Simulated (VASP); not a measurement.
These are LDA (Ceperley-Alder, Perdew-Zunger), VASP's LDA PAW potentials (set 64) (plane waves; VASP 6.6.1) values and carry that method's errors.

VASP ran on this input.

**POSCAR**
```
HfGe2
7.5020
  0.2542921887  -1.0000000000   0.0000000000
  0.2542921887   1.0000000000   0.0000000000
  0.0000000000   0.0000000000   0.5038389763
Hf Ge
2 4
Direct
  0.8940000000   0.1060000000   0.2500000000
  0.1060000000   0.8940000000   0.7500000000
  0.2500000000   0.7500000000   0.2500000000
  0.7500000000   0.2500000000   0.7500000000
  0.5590000000   0.4410000000   0.2500000000
  0.4410000000   0.5590000000   0.7500000000
```

### KPOINTS
```
kpoints
0
G
  4 4 4
0 0 0
```

**INCAR**
```
SYSTEM = HfGe2
PREC = Accurate
ENCUT = 300
EDIFF = 1E-6
NELM = 100
ALGO = Normal
LREAL = .FALSE.
LASPH = .TRUE.
ISMEAR = -1
SIGMA = 0.136
LMAXMIX = 6
LWAVE = .FALSE.
LCHARG = .FALSE.
ISIF = 2
```

POTCAR, in this order: Hf_pv Ge_d (LDA.64 set). Program: vasp_std.

At this cut-off the stress carries a Pulay error, which pulls relaxed volumes low. Unless said otherwise, spin-orbit coupling is left out, though it shifts the bands of the heavy elements here.

Question: Predict the energy per atom (σ→0), pressure, band gap (on the k-mesh).

Answer: 
```json
{
 "energy per atom (σ→0)": "-7.574 eV/atom",
 "band gap (on the k-mesh)": "none (metal, semimetal or under 0.01 eV)",
 "pressure": "-7.92 GPa"
}
```

**OSZICAR**
```
...
DAV:   8    -0.455186652875E+02    0.45658E-01   -0.26568E-01  2349   0.320E+00    0.168E+00
DAV:   9    -0.455156126712E+02    0.30526E-02   -0.66108E-02  2287   0.170E+00    0.410E-01
DAV:  10    -0.455148591690E+02    0.75350E-03   -0.10154E-02  2364   0.807E-01    0.244E-01
DAV:  11    -0.455148009012E+02    0.58268E-04   -0.12881E-03  2375   0.359E-01    0.105E-01
DAV:  12    -0.455147915846E+02    0.93166E-05   -0.18727E-04  2364   0.115E-01    0.440E-02
DAV:  13    -0.455147924786E+02   -0.89394E-06   -0.10050E-05  2125   0.223E-02    0.100E-02
DAV:  14    -0.455147920717E+02    0.40693E-06   -0.14693E-06  1381   0.164E-02
   1 F= -.45514792E+02 E0= -.45444696E+02  d E =-.140193E+00
```

The structure comes from a measured HfGe2 entry of the Crystallography Open Database, whose conditions weren't checked. The cell was not relaxed at this level. The k-mesh is coarse (spacing up to 0.42 per Å, 2π included), so the numbers may not be converged in it.
